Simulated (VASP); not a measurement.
Computed with PBE GGA, VASP's PBE PAW potentials (set 64) (plane waves; VASP).

A VASP calculation is set up with these files.

File POSCAR:
```
MnF2
1
    4.7506937515     0.0000000000     0.0000000000
    0.0000000000     4.7506937515     0.0000000000
    0.0000000000     0.0000000000     3.2559494853
Mn F
2 4
Direct
  0.0000000000   0.0000000000   0.0000000000
  0.5000000000   0.5000000000   0.5000000000
  0.3022446716   0.3022446716   0.0000000000
  0.8022446716   0.1977553284   0.5000000000
  0.1977553284   0.8022446716   0.5000000000
  0.6977553284   0.6977553284   0.0000000000
```

INCAR:
```
LMAXMIX=4   ! l cut-off of mixed one-centre charges
PREC=Accurate
ISPIN=2
GGA=PE
EDIFF=1E-6   ! SCF stop (eV)
NSW=40
MAGMOM=4.5 -4.5 -0.0 2*0.0 -0.0
LWAVE=.FALSE.
LORBIT=10
SIGMA=0.05
LCHARG=.FALSE.
ISIF=3   ! ions, shape and volume
LASPH=.TRUE.
ENCUT=620   ! plane-wave cut-off (eV)
EDIFFG=-0.02
NELM=100   ! most electronic steps
SYSTEM=MnF2
IBRION=2   ! conjugate gradients
ISMEAR=0   ! Gaussian
PSTRESS=200
LREAL=.FALSE.   ! projection in real space or not
ALGO=Normal
```

**KPOINTS**
```
Automatic mesh
0
gamma
5 5 7
0 0 0
```

POTCAR, in this order: Mn_pv F (PBE.64 set). Program: vasp_std.

Energy and stress use the plane-wave basis of the starting cell.

Task: Estimate the energy per atom (σ→0), cell moment, volume per atom.

Result: 
* **energy per atom (σ→0)**: -6.464 eV/atom
* **cell moment**: 0.00 μB
* **volume per atom**: 11.45 Å³/atom

**OSZICAR**
```
...
       N       E                     dE             d eps       ncg     rms          rms(c)
DAV:   1    -0.387843257942E+02    0.11752E-01   -0.64498E-01  3088   0.620E+00    0.527E-01
DAV:   2    -0.387821534736E+02    0.21723E-02   -0.18160E-02  3088   0.109E+00    0.313E-01
DAV:   3    -0.387816833623E+02    0.47011E-03   -0.12079E-03  3656   0.297E-01    0.158E-01
DAV:   4    -0.387814941281E+02    0.18923E-03   -0.15960E-04  3816   0.973E-02    0.682E-02
DAV:   5    -0.387814659253E+02    0.28203E-04   -0.69607E-05  3792   0.716E-02    0.282E-02
DAV:   6    -0.387814667598E+02   -0.83446E-06   -0.65982E-06  3136   0.214E-02
  11 F= -.30206987E+02 E0= -.30206987E+02  d E =-.851475E-03  mag=    -0.0000
```

The compound is MnF2 in the rutile structure. This run relaxes it under an external pressure of 20 GPa. Symmetry was kept, so distortions that lower it aren't found.
